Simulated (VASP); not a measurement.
A run of VASP 6.6.1:

Contents of POSCAR:

```
CrF2
1.0
    3.0364826400      0.0000000000      0.0000000000
   -1.5182413200      2.6296711100      0.0000000000
    0.0000000000      0.0000000000      4.8984767100
Cr F
1 2
Direct
    0.0000000000      0.0000000000      0.0000000000
    0.3333333333      0.6666666667      0.2520000000
    0.6666666667      0.3333333333      0.7480000000
```

File INCAR.step1:

```
SYSTEM = CrF2
PREC = Accurate ; ENCUT = 520
EDIFF = 1E-6 ; ISMEAR = -1
SIGMA = 0.05 ; LREAL = .FALSE.
LASPH = .TRUE. ; NELM = 100
ALGO = Normal ; ISIF = 2
LWAVE = .FALSE. ; LCHARG = .TRUE.
ISPIN = 2 ; MAGMOM = 3 0 0
LORBIT = 11 ; LMAXMIX = 4
GGA = CA ; NBANDS = 24
```

KPOINTS.step1

```
regular mesh
0
G
  7 7 5
  0 0 0
```

Contents of INCAR.step2:

```
SYSTEM = CrF2
PREC = Accurate ; ENCUT = 520
EDIFF = 1E-6 ; ISMEAR = 0
SIGMA = 0.05 ; LREAL = .FALSE.
LASPH = .TRUE. ; NELM = 100
ALGO = Normal ; ISIF = 2
LWAVE = .FALSE. ; LCHARG = .FALSE.
ISPIN = 2 ; MAGMOM = 3 0 0
LORBIT = 11 ; LMAXMIX = 4
GGA = CA ; NBANDS = 24
ICHARG = 11
```

KPOINTS.step2

```
path GMKGALHA,LM,KH
20
line-mode
reciprocal
 0.0000000000  0.0000000000  0.0000000000  G
 0.5000000000  0.0000000000  0.0000000000  M

 0.5000000000  0.0000000000  0.0000000000  M
 0.3333333333  0.3333333333  0.0000000000  K

 0.3333333333  0.3333333333  0.0000000000  K
 0.0000000000  0.0000000000  0.0000000000  G

 0.0000000000  0.0000000000  0.0000000000  G
 0.0000000000  0.0000000000  0.5000000000  A

 0.0000000000  0.0000000000  0.5000000000  A
 0.5000000000  0.0000000000  0.5000000000  L

 0.5000000000  0.0000000000  0.5000000000  L
 0.3333333333  0.3333333333  0.5000000000  H

 0.3333333333  0.3333333333  0.5000000000  H
 0.0000000000  0.0000000000  0.5000000000  A

 0.5000000000  0.0000000000  0.5000000000  L
 0.5000000000  0.0000000000  0.0000000000  M

 0.3333333333  0.3333333333  0.0000000000  K
 0.3333333333  0.3333333333  0.5000000000  H
```

Potentials or basis: VASP PAW LDA potentials, release 64 (Cr_pv, F).

Run with:

```console
$ cat potpaw_LDA.64/Cr_pv/POTCAR potpaw_LDA.64/F/POTCAR > POTCAR
$ cp INCAR.step1 INCAR
$ cp KPOINTS.step1 KPOINTS
$ mpirun -np 1 vasp_std > vasp.out
$ cp INCAR.step2 INCAR
$ cp KPOINTS.step2 KPOINTS
$ mpirun -np 1 vasp_std > vasp.out
```

Hardware: 1 thread of Intel(R) Xeon(R) 6975P-C (Granite Rapids), on a shared host.

Estimate the wall time of this run.

It took 80 s on 1 thread of Intel(R) Xeon(R) 6975P-C (Granite Rapids), on a shared host, peak memory 0.31 GiB. Counts: scf iterations 7, k points 180.
